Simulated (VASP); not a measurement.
Level of theory: LDA (Ceperley-Alder, Perdew-Zunger), VASP's LDA PAW potentials (set 64) (plane waves; VASP).

VASP ran on this input.

KPOINTS:
```
Automatic mesh
0
Gamma
5 5 1
0 0 0
```

**INCAR**
```
# general
SYSTEM  = Fe
PREC    = Accurate
ENCUT   = 300   # plane-wave cut-off (eV)
LREAL   = .FALSE.
LASPH   = .TRUE.   # aspherical one-centre terms

# electronic loop
EDIFF   = 1E-6   # SCF stop (eV)
NELM    = 100   # most electronic steps
ALGO    = Normal
LMAXMIX = 4

# smearing
ISMEAR  = 0
SIGMA   = 0.2   # width (eV)

# spin
ISPIN   = 2

# ions
ISIF    = 2   # forces and stress, cell fixed

# output
LWAVE   = .FALSE.
LCHARG  = .FALSE.
LORBIT  = 11   # lm-projected
```

POSCAR:
```
Fe
1
    4.0489500000     0.0000000000     0.0000000000
    2.0244750000     3.5064940000     0.0000000000
    0.0000000000     0.0000000000    25.4384150000
Fe
10
Direct
  0.7500000000   0.7500000000   0.3862860000
  0.4166670000   0.4166670000   0.3537960000
  0.4166670000   0.4166670000   0.4512660000
  0.0833330000   0.0833330000   0.4187760000
  0.0833330000   0.0833330000   0.5162470000
  0.7500000000   0.7500000000   0.4837570000
  0.7500000000   0.7500000000   0.5812240000
  0.4166670000   0.4166670000   0.5487370000
  0.4166670000   0.4166670000   0.6462040000
  0.0833330000   0.0833330000   0.6137140000
```

POTCAR, in this order: Fe (LDA.64 set). Program: vasp_std. The INCAR's line for the spin-polarised start is left out here.

At this cut-off the stress carries a Pulay error, which pulls relaxed volumes low. The cell holds a wide vacuum, so values per volume refer to the whole cell. The run starts ferromagnetic, with equal parallel moments on all atoms.

### Question
Predict the energy per atom (σ→0), cell moment, largest force, band gap (on the k-mesh).

### Answer

```json
{
 "energy per atom (σ→0)": "-8.489 eV/atom",
 "cell_moment": "24.62 μB",
 "band gap (on the k-mesh)": "none (metal, semimetal or under 0.01 eV)",
 "largest_force": "1.728 eV/Å"
}
```

**OSZICAR**
```
...
DAV:  33    -0.850103807959E+02   -0.75948E-05   -0.11554E-05  1816   0.355E-02    0.881E-03
DAV:  34    -0.850103851733E+02   -0.43774E-05   -0.44197E-06  1400   0.154E-02    0.754E-03
DAV:  35    -0.850103875661E+02   -0.23928E-05   -0.18173E-07   944   0.502E-03    0.527E-03
DAV:  36    -0.850103916919E+02   -0.41258E-05   -0.42681E-07  1036   0.545E-03    0.681E-03
DAV:  37    -0.850103934127E+02   -0.17208E-05   -0.21774E-07   968   0.453E-03    0.500E-03
DAV:  38    -0.850103959276E+02   -0.25149E-05   -0.27869E-07   984   0.454E-03    0.251E-03
DAV:  39    -0.850103966603E+02   -0.73279E-06   -0.11752E-07   928   0.183E-03
   1 F= -.85010397E+02 E0= -.84892476E+02  d E =-.235841E+00  mag=    24.6159
```

The cell is an unrelaxed slab of ordinary bcc iron with vacuum.
